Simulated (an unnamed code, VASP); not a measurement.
## W (W(100) slab): VASP beside the unnamed code

Wanted: the spread between two codes on one cell, functional and k mesh. The cell is taken from a series of runs on this material, whose earlier steps may have relaxed, scaled, displaced or heated it; both programs get it as it stands.

Method: plane waves, with VASP 6.6.1 beside it; r2SCAN, in the unnamed code.

## Step 1: The structure

The cell holds 32 atoms: 32 W. Its edges and angles: a = 6.370 Å, b = 6.370 Å, c = 26.148 Å, α = 90.0°, β = 90.0°, γ = 90.0°. It derives from W. Slab of W cut on (1 0 0), 11.1 A thick, 2 x 2 surface cells, both faces free; (so at first; earlier steps may have moved the atoms). Lattice constants are starting values near those of PBE. Vacuum lies along c.

## Step 2: VASP: single point, r2SCAN

With cell and atoms fixed, the geometry can't cause a difference; cores, projectors, grids and the points listed under the comparison can.

Lines of VASP's logs that name or quote its potential files are left out.

The input, INCAR:

```
SYSTEM = W
PREC = Accurate
ENCUT = 580
EDIFF = 1E-06
NELM = 120
ISMEAR = -1
SIGMA = 0.1
LREAL = Auto
ALGO = Normal
METAGGA = R2SCAN
LASPH = .TRUE.
NBANDS = 118
LORBIT = 11
LWAVE = .FALSE.
LCHARG = .FALSE.
ISIF = 2
GGA_COMPAT = .FALSE.
LMIXTAU = .TRUE.
```

The input, POSCAR:

```
W
1.0
    6.3700000000      0.0000000000      0.0000000000
    0.0000000000      6.3700000000      0.0000000000
    0.0000000000      0.0000000000     26.1475000000
W
32
Direct
    0.2500000000      0.2500000000      0.2930100000
    0.0000000000      0.0000000000      0.3468100000
    0.2500000000      0.2500000000      0.4096000000
    0.0000000000      0.0000000000      0.4692700000
    0.2500000000      0.2500000000      0.5307300000
    0.0000000000      0.0000000000      0.5904000000
    0.2500000000      0.2500000000      0.6531900000
    0.0000000000      0.0000000000      0.7069900000
    0.2500000000      0.7500000000      0.2930100000
    0.0000000000      0.5000000000      0.3468100000
    0.2500000000      0.7500000000      0.4096000000
    0.0000000000      0.5000000000      0.4692700000
    0.2500000000      0.7500000000      0.5307300000
    0.0000000000      0.5000000000      0.5904000000
    0.2500000000      0.7500000000      0.6531900000
    0.0000000000      0.5000000000      0.7069900000
    0.7500000000      0.2500000000      0.2930100000
    0.5000000000      0.0000000000      0.3468100000
    0.7500000000      0.2500000000      0.4096000000
    0.5000000000      0.0000000000      0.4692700000
    0.7500000000      0.2500000000      0.5307300000
    0.5000000000      0.0000000000      0.5904000000
    0.7500000000      0.2500000000      0.6531900000
    0.5000000000      0.0000000000      0.7069900000
    0.7500000000      0.7500000000      0.2930100000
    0.5000000000      0.5000000000      0.3468100000
    0.7500000000      0.7500000000      0.4096000000
    0.5000000000      0.5000000000      0.4692700000
    0.7500000000      0.7500000000      0.5307300000
    0.5000000000      0.5000000000      0.5904000000
    0.7500000000      0.7500000000      0.6531900000
    0.5000000000      0.5000000000      0.7069900000
```

The input, KPOINTS:

```
Automatic mesh
0
Gamma
6 6 1
0 0 0
```

The projector-augmented-wave data sets are W (PBE family, release 64).

Launch:

```bash
export OMP_NUM_THREADS=3
mpirun -np 1 vasp_std
```

Numbers of over 12 decimals in the logs are rounded to 6 here.

Output:

```text
[banner, memory and clock lines left out]
running    1 mpi-ranks, on    1 nodes
[...]
Offloading initialized ...    1 GPUs detected
[...]
|                                                                             |
|               ----> ADVICE to this user running VASP <----                  |
|                                                                             |
|     You enforced a specific xc type in the INCAR file but a different       |
|     [... a line on the potential file left out ...]
|     I HOPE YOU KNOW WHAT YOU ARE DOING!                                     |
|                                                                             |

 LDA part: xc-table for (None), standard interpolation
 POSCAR, INCAR and KPOINTS ok, starting setup
[...]
entering main loop
       N       E                     dE             d eps       ncg     rms          rms(c)
DAV:   1    -0.131987125200E+03   -0.13199E+03   -0.82278E+04  2360   0.150E+03
DAV:   2    -0.147032381414E+04   -0.13383E+04   -0.12635E+04  3096   0.327E+02
DAV:   3    -0.162206711196E+04   -0.15174E+03   -0.14562E+03  3234   0.981E+01
DAV:   4    -0.163421902314E+04   -0.12152E+02   -0.11759E+02  3666   0.233E+01
[...]
DAV:  29    -0.162499627707E+04   -0.49229E-05   -0.92029E-07  1752   0.332E-03    0.826E-04
DAV:  30    -0.162499627856E+04   -0.14862E-05   -0.53624E-07  1696   0.280E-03    0.760E-04
DAV:  31    -0.162499627858E+04   -0.22046E-07   -0.10997E-07  1672   0.106E-03
   1 F= -.16249963E+04 E0= -.16245709E+04  d E =-.850780E+00
```

OUTCAR, selected parts (step 2):

```text
  Total      -40.0360563    -40.0360563    -25.0968108      0.0000000      0.0000000      0.0000000
  in kB      -60.4578693    -60.4578693    -37.8983308      0.0000000      0.0000000      0.0000000
  external PRESSURE =     -52.9380231 kB  Pullay stress =       0.0000000 kB

 POSITION                                       TOTAL-FORCE (eV/Angst)
 -----------------------------------------------------------------------------------
      1.59250      1.59250      7.66148         0.000000      0.000000      0.708225
      0.00000      0.00000      9.06821        -0.000000     -0.000000     -0.210979
      1.59250      1.59250     10.71002        -0.000000     -0.000000      0.083706
      0.00000      0.00000     12.27024         0.000000      0.000000     -0.079214
      1.59250      1.59250     13.87726        -0.000000      0.000000      0.079214
      0.00000      0.00000     15.43748        -0.000000      0.000000     -0.083706
      1.59250      1.59250     17.07929         0.000000     -0.000000      0.210979
      0.00000      0.00000     18.48602        -0.000000     -0.000000     -0.708225
      1.59250      4.77750      7.66148         0.000000     -0.000000      0.708225
      0.00000      3.18500      9.06821        -0.000000      0.000000     -0.210979
      1.59250      4.77750     10.71002         0.000000      0.000000      0.083706
      0.00000      3.18500     12.27024         0.000000     -0.000000     -0.079214
      1.59250      4.77750     13.87726        -0.000000     -0.000000      0.079214
      0.00000      3.18500     15.43748        -0.000000     -0.000000     -0.083706
[...]
-----------------------------------------------------------------------------------
    total drift:                                0.000000      0.000000     -0.000000

  FREE ENERGIE OF THE ION-ELECTRON SYSTEM (eV)
  ---------------------------------------------------
  free  energy   TOTEN  =     -1624.9962785793 eV

  energy  without entropy=    -1624.1454988405  energy(sigma->0) =    -1624.57088871

[... 3 further parts left out ...]
[key lines of the parts left out:]
E-fermi :   1.5163
```

The data set W keeps the semicore shell frozen, which is cheaper and a little less accurate.

## Step 3: unnamed code: single point, r2SCAN

The unnamed code runs on its default PAW (the set named soft_2) files.

The same cell, functional, mesh and smearing now go to the unnamed code, which takes its cutoff from its data sets.

The input, input.yaml:

```yaml
crystal:
  lattice:
    - [6.37, 0.0, 0.0]
    - [0.0, 6.37, 0.0]
    - [0.0, 0.0, 26.1475]
  atoms:
    - { symbol: W, position: [0.25, 0.25, 0.29301] }
    - { symbol: W, position: [0.0, 1.0, 0.34681] }
    - { symbol: W, position: [0.25, 0.25, 0.4096] }
    - { symbol: W, position: [1.0, 0.0, 0.46927] }
    - { symbol: W, position: [0.25, 0.25, 0.53073] }
    - { symbol: W, position: [0.0, 1.0, 0.5904] }
    - { symbol: W, position: [0.25, 0.25, 0.65319] }
    - { symbol: W, position: [0.0, 0.0, 0.70699] }
    - { symbol: W, position: [0.25, 0.75, 0.29301] }
    - { symbol: W, position: [0.0, 0.5, 0.34681] }
    - { symbol: W, position: [0.25, 0.75, 0.4096] }
    - { symbol: W, position: [1.0, 0.5, 0.46927] }
    - { symbol: W, position: [0.25, 0.75, 0.53073] }
    - { symbol: W, position: [0.0, 0.5, 0.5904] }
    - { symbol: W, position: [0.25, 0.75, 0.65319] }
    - { symbol: W, position: [0.0, 0.5, 0.70699] }
    - { symbol: W, position: [0.75, 0.25, 0.29301] }
    - { symbol: W, position: [0.5, 1.0, 0.34681] }
    - { symbol: W, position: [0.75, 0.25, 0.4096] }
    - { symbol: W, position: [0.5, 1.0, 0.46927] }
    - { symbol: W, position: [0.75, 0.25, 0.53073] }
    - { symbol: W, position: [0.5, 0.0, 0.5904] }
    - { symbol: W, position: [0.75, 0.25, 0.65319] }
    - { symbol: W, position: [0.5, 0.0, 0.70699] }
    - { symbol: W, position: [0.75, 0.75, 0.29301] }
    - { symbol: W, position: [0.5, 0.5, 0.34681] }
    - { symbol: W, position: [0.75, 0.75, 0.4096] }
    - { symbol: W, position: [0.5, 0.5, 0.46927] }
    - { symbol: W, position: [0.75, 0.75, 0.53073] }
    - { symbol: W, position: [0.5, 0.5, 0.5904] }
    - { symbol: W, position: [0.75, 0.75, 0.65319] }
    - { symbol: W, position: [0.5, 0.5, 0.70699] }
kpoints:
  mp_grid: { grid: [6, 6, 1] }
hamiltonian:
  xc: r2scan
scf:
  occupations: { method: fermi_dirac, width: 0.1 }
output:
  forces: true
```

Launch:

```bash
dft run input.yaml --threads 6 --pin off --max-ram 102400MiB --backend cuda --events-out ev --progress --plain --runs-dir out
```

Output:

```text
Engine: dft, x86_64-unknown-linux-gnu
Pseudopotentials: kind: paw
Pseudopotential: W, paw, valence charge 14, recommended cutoff 500 eV (meta_gga), W.paw
Functional definition: r2SCAN
  parameter k0 = 0.174
  parameter k1 = 0.065
  parameter a1 = 4.9479
  exchange = r2scan_x(k0 = k0, k1 = k1, a1 = a1)
  correlation = r2scan_c
concurrent solve slots: 5 of 6 are kept, ahead of what memory takes: no pass of the eigensolver takes more rounds on 5
device memory: the entry about to start is reckoned to put 15.6 GiB on a device that reports 71.4 GiB free
GPU FFT provider: cuFFT
GPU libraries: cuBLAS 13.8.2, cuFFT 12.4.0, cuSOLVER 12.3.4
Crystal: 32 atoms, lattice volume = 1060.984 Å³
Basis set: ecut = 500 eV, 26931 PW (Γ), exchange–correlation on 192×192×768 points (64 copies of the dense FFT grid, shifted against one another)
Bands: 269, of which v1, the nominal top of the filled ones, is band 224 counted from 1 (223 counted from 0)
Symmetry: 64 space group operations
Space group: P4/nmm (ITA 129), of the structure as read, at distance tolerance 1.0e-4 Å
k-points: 10 of 36
Non-local potential: W, projectors of the file, l = 0: 3, l = 1: 2, l = 2: 2, l = 3: 1
PAW form: soft (Blöchl's): semilocal exchange-correlation on the pseudo side does not see the compensation charge
PAW frozen core: W, regenerated for the run's functional (the file was generated under x = pbe(κ = 0.804, μ = 0.219515), c = pbe(β = 0.066725))
PAW one-centre angular grid: W, 590 points (default); XC on 160 Gauss nodes
Initial density: superposition of atomic densities (neutral atoms: chi_scale 0, normalization atom), corrected by the library's trained network
Initial wavefunctions: pseudopotential atomic-orbital guess
GPU buffer pool allocated for 442368 grid points (all kernels)
GPU transforms: local potential and band sums: pruned to the plane-wave sphere, on 48×48×192
Functional: x = r2scan, c = r2scan; τ floored in thin density (d = 2e-4 eV/Å³)
SCF iter   1: F=—  HF=-332691.446528 eV  |F-HF|=—  |Δ(HF+E_count)|=         —  Δρ=7.93e-3  dr2=6.57e0  dr2_τ=1.64e0  ethr=1.77e-3  ⟨swp⟩=9.8  Hψ=13715  notcnv=0
preconditioner: auto → LDOS  [metal: Δε(μ)=0.020 eV  Ē_g=4.891 eV  σ=0.100 eV  W_gap=0.05  n_scr=246 (ndim 8)  ℏωp=15.8 eV  f_vac=0.452  D(μ)=24.81/eV (n_scr^D=148)  β→1.0]
SCF iter   2: F=—  HF=-332691.653149 eV  |F-HF|=—  |Δ(HF+E_count)|=   2.07e-1  Δρ=4.40e-3  dr2=1.03e0  dr2_τ=5.85e-2  ethr=1.47e-3  ⟨swp⟩=4.4  Hψ=4687  notcnv=0
SCF iter   3: F=—  HF=-332691.640708 eV  |F-HF|=—  |Δ(HF+E_count)|=   1.24e-2  Δρ=1.84e-3  dr2=1.45e-1  dr2_τ=1.30e-2  ethr=2.31e-4  ⟨swp⟩=2.1  Hψ=4083  notcnv=0
SCF iter   4: F=—  HF=-332691.638110 eV  |F-HF|=—  |Δ(HF+E_count)|=   2.60e-3  Δρ=5.03e-4  dr2=3.93e-3  dr2_τ=8.85e-4  ethr=3.24e-5  ⟨swp⟩=2.0  Hψ=3652  notcnv=0
SCF iter   5: F=—  HF=-332691.633679 eV  |F-HF|=—  |Δ(HF+E_count)|=   4.43e-3  Δρ=2.27e-4  dr2=8.72e-4  dr2_τ=1.08e-4  ethr=8.78e-7  ⟨swp⟩=3.0  Hψ=4540  notcnv=0
SCF iter   6: F=—  HF=-332691.637259 eV  |F-HF|=—  |Δ(HF+E_count)|=   3.58e-3  Δρ=7.83e-5  dr2=1.17e-4  dr2_τ=4.63e-6  ethr=1.95e-7  ⟨swp⟩=2.4  Hψ=3720  notcnv=0
SCF iter   7: F=—  HF=-332691.634280 eV  |F-HF|=—  |Δ(HF+E_count)|=   2.98e-3  Δρ=2.79e-5  dr2=2.34e-5  dr2_τ=1.30e-6  ethr=2.61e-8  ⟨swp⟩=3.3  Hψ=4966  notcnv=0
SCF iter   8: F=—  HF=-332691.638852 eV  |F-HF|=—  |Δ(HF+E_count)|=   4.57e-3  Δρ=9.73e-6  dr2=7.09e-6  dr2_τ=4.86e-7  ethr=5.22e-9  ⟨swp⟩=2.8  Hψ=4353  notcnv=0
SCF iter   9: F=—  HF=-332691.638852 eV  |F-HF|=—  |Δ(HF+E_count)|=   9.07e-8  Δρ=3.64e-6  dr2=5.13e-7  dr2_τ=1.36e-8  ethr=1.58e-9  ⟨swp⟩=2.0  Hψ=3229  notcnv=0
SCF iter  10: F=-332691.638852 eV  HF=-332691.638852 eV  |F-HF|=8.91e-9  |Δ(HF+E_count)|=   1.41e-7  Δρ=1.32e-6  dr2=4.37e-8  dr2_τ=2.96e-9  ethr=2.23e-11  ⟨swp⟩=6.0  Hψ=10481  notcnv=0
SCF 1 converged in 10 iterations: F = -332691.638852 eV  dr2 = 4.37e-8
  greatest PAW one-centre occupation: 0.999 electrons in one spin orbital (limit 2), on the W atom at site 31 (counted from 0), in its partial waves of l = 0
SCF converged after 10 iterations
Free energy (F): -332691.638852 eV
Harris-Foulkes:  -332691.638852 eV  (|F-HF|=8.91e-9)
Internal energy: -332690.792902 eV  (E = F + TS)
E sigma→0 (E₀):  -332691.215877 eV
Entropy (-TS):   -0.845950 eV (-26.436 meV/atom)
Fermi energy:    8.624016 eV
--- Per-component energies (eV) ---
  E_band       = -9132.674729
  E_kinetic    = 14378.153834
  E_local      = -550009.530132  (includes V_loc(G=0)·N_el)
  E_nonlocal   = 61.094774
  E_hartree    = 269274.747877
  E_xc         = -7939.031519
  E_vxc        = -8277.187655  (∫ρ·V_xc dr)
  E_paw        = -274983.822803  (= ΣΔE_a)
  E_vpaw       = -4264.871359  (= ΣTr[D̂ρ^β])
  E_aug_tail   = -0.001550  (compensation charges beyond the density's cutoff)
  E_vtau       = 430.151447  (kinetic-family band-sum trace: ∫τ·v_τ [+ j·A + Jᵃ·Aᵃ] dr)
  E_ewald      = 216546.410979
  E_core_change = -18.814361  (= ΣΔE_core)
  E_smearing   = -0.845950  (= −TS)
  E_closure    = 0.000000  (closes the sum)
  Σ components = -332691.638852   (vs F -332691.638852, Δ=0.00e0)
--- Forces (eV/Å), atoms counted from 1 ---
  atom   1  W     -0.00000000     0.00000000     0.40130853
  atom   2  W      0.00000000    -0.00000000    -0.09748384
  atom   3  W      0.00000000    -0.00000000     0.02134749
  atom   4  W      0.00000000     0.00000000    -0.04996676
  atom   5  W     -0.00000000    -0.00000000     0.04996676
  atom   6  W     -0.00000000    -0.00000000    -0.02134749
  atom   7  W     -0.00000000    -0.00000000     0.09748384
  atom   8  W      0.00000000     0.00000000    -0.40130853
  atom   9  W     -0.00000000    -0.00000000     0.40130853
  atom  10  W     -0.00000000    -0.00000000    -0.09748384
  atom  11  W      0.00000000    -0.00000000     0.02134749
  atom  12  W     -0.00000000     0.00000000    -0.04996676
  atom  13  W      0.00000000    -0.00000000     0.04996676
  atom  14  W     -0.00000000     0.00000000    -0.02134749
  atom  15  W     -0.00000000    -0.00000000     0.09748384
  atom  16  W      0.00000000     0.00000000    -0.40130853
  atom  17  W     -0.00000000     0.00000000     0.40130853
  atom  18  W     -0.00000000    -0.00000000    -0.09748384
  atom  19  W      0.00000000     0.00000000     0.02134749
  atom  20  W      0.00000000     0.00000000    -0.04996676
  atom  21  W      0.00000000     0.00000000     0.04996676
  atom  22  W      0.00000000     0.00000000    -0.02134749
  atom  23  W     -0.00000000     0.00000000     0.09748384
  atom  24  W     -0.00000000     0.00000000    -0.40130853
  atom  25  W     -0.00000000     0.00000000     0.40130853
  atom  26  W     -0.00000000     0.00000000    -0.09748384
  atom  27  W      0.00000000     0.00000000     0.02134749
  atom  28  W      0.00000000     0.00000000    -0.04996676
  atom  29  W     -0.00000000    -0.00000000     0.04996676
  atom  30  W      0.00000000     0.00000000    -0.02134749
  atom  31  W     -0.00000000     0.00000000     0.09748384
  atom  32  W     -0.00000000     0.00000000    -0.40130853
  max |Σ_I F_I| component: 1.11e-16 eV/Å
```

It took 6.3 s on 1 × NVIDIA H100 80GB HBM3 with 6 threads of AMD EPYC 7R13 (Zen 3), shared host; peak memory 1.3 GiB.

The column dr2 measures how far the density is from self-consistency, as an energy; F and HF (Harris–Foulkes) agree once it is small.

## Step 4: Comparison

Known differences besides the potentials themselves: VASP keeps PBE cores, the unnamed code makes them for the functional; the data sets hold 448 valence electrons in the unnamed code (on its default PAW (the set named soft_2) files) and 192 in VASP; the cutoff is 500 eV in the unnamed code and 580 eV in VASP (PREC = Accurate, projectors in real space). Total energies have different zeros and are not compared.

Forces on 7 of the 32 atoms, those with the largest forces and the largest differences (eV/Å; atoms numbered as in POSCAR):

| atom | unnamed code x, y, z | VASP x, y, z |
| --- | --- | --- |
| W1 | 0.000, 0.000, 0.401 | 0.000, 0.000, 0.708 |
| W8 | 0.000, 0.000, -0.401 | 0.000, 0.000, -0.708 |
| W9 | 0.000, 0.000, 0.401 | 0.000, 0.000, 0.708 |
| W16 | 0.000, 0.000, -0.401 | 0.000, 0.000, -0.708 |
| W24 | 0.000, 0.000, -0.401 | 0.000, 0.000, -0.708 |
| W25 | 0.000, 0.000, 0.401 | 0.000, 0.000, 0.708 |
| W32 | 0.000, 0.000, -0.401 | 0.000, 0.000, -0.708 |

The forces differ by 97 meV/Å r.m.s., which is 44.7 % of the r.m.s. force of 0.216 eV/Å (both taken over all components). Where the cell holds vacuum, a pressure given here is an average over it and none of the material.

## Step 5: Summary of results

```json
{"r.m.s. force difference (single point, r2SCAN)": "45 % of the r.m.s. force"}
```

**Reading.** The r.m.s. force difference is 45 % of the r.m.s. force (single point, r2SCAN), beyond the 3 % picked in this series as the mark of a large difference. The data sets hold unlike numbers of valence electrons (448 in the unnamed code and 192 in VASP), so part of the differences may come from the potentials. What causes the difference of the single point, r2SCAN pair stays open here. How closely two codes agree says nothing of how well the functional describes the real material.

[Lines on the potential files, build, host, timing and source positions are cut from VASP's logs without a mark.]

[Logs are printed without paths, hosts, clocks, repeated set-up lines and the standing remarks that a program may print on its own settings, such as how far it seeks lower states.]

[Hosts, paths, dates, database ids (printed as entryN), source tags and the programs' standing remarks are cut or masked in the printed files.]

[VASP runs that did not converge can be left out without a line of their own.]
